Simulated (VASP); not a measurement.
OSZICAR of a VASP run on IrO$_{2}$ (rutile):

### OSZICAR
```
       N       E                     dE             d eps       ncg     rms          rms(c)
DAV:   1     0.477596672665E+03    0.47760E+03   -0.21580E+04  4508   0.166E+03
DAV:   2     0.134291978936E+02   -0.46417E+03   -0.45529E+03  4585   0.475E+02
DAV:   3    -0.451831321159E+02   -0.58612E+02   -0.57360E+02  6668   0.162E+02
DAV:   4    -0.475781111903E+02   -0.23950E+01   -0.23613E+01  5646   0.315E+01
DAV:   5    -0.476529584840E+02   -0.74847E-01   -0.74543E-01  5936   0.572E+00    0.456E+01
DAV:   6    -0.406399686624E+02    0.70130E+01   -0.53976E+01  6748   0.639E+01    0.222E+01
DAV:   7    -0.398281849566E+02    0.81178E+00   -0.71217E+00  6843   0.316E+01    0.140E+01
DAV:   8    -0.397412748824E+02    0.86910E-01   -0.72632E-01  7138   0.922E+00    0.117E+00
DAV:   9    -0.397379216607E+02    0.33532E-02   -0.30351E-02  5599   0.144E+00    0.536E-01
DAV:  10    -0.397356445418E+02    0.22771E-02   -0.82737E-03  6444   0.112E+00    0.149E-01
DAV:  11    -0.397356465838E+02   -0.20420E-05   -0.18057E-03  5328   0.297E-01    0.685E-02
DAV:  12    -0.397356768456E+02   -0.30262E-04   -0.10269E-04  5978   0.117E-01    0.310E-02
DAV:  13    -0.397356786624E+02   -0.18168E-05   -0.26280E-05  5496   0.363E-02    0.548E-03
DAV:  14    -0.397356792735E+02   -0.61112E-06   -0.20587E-06  5635   0.105E-02    0.184E-03
DAV:  15    -0.397356791559E+02    0.11761E-06   -0.25425E-07  3786   0.430E-03    0.125E-03
DAV:  16    -0.397356791208E+02    0.35075E-07   -0.47616E-08  2988   0.243E-03
   1 F= -.39735679E+02 E0= -.39735679E+02  d E =0.000000E+00
```

Question: Which electronic solver shows in the log?

Answer: It is blocked Davidson (ALGO = Normal, or the opening steps of other solvers). The INCAR had ALGO = Normal.

Question: Can the final energy be trusted as converged?

Answer: The run converged. It stopped with EDIFF = 1E-7, NELM = 100 (revPBE GGA, plane waves, VASP's PBE PAW potentials (set 64)).

The compound is IrO2 in the rutile structure. It was relaxed first.
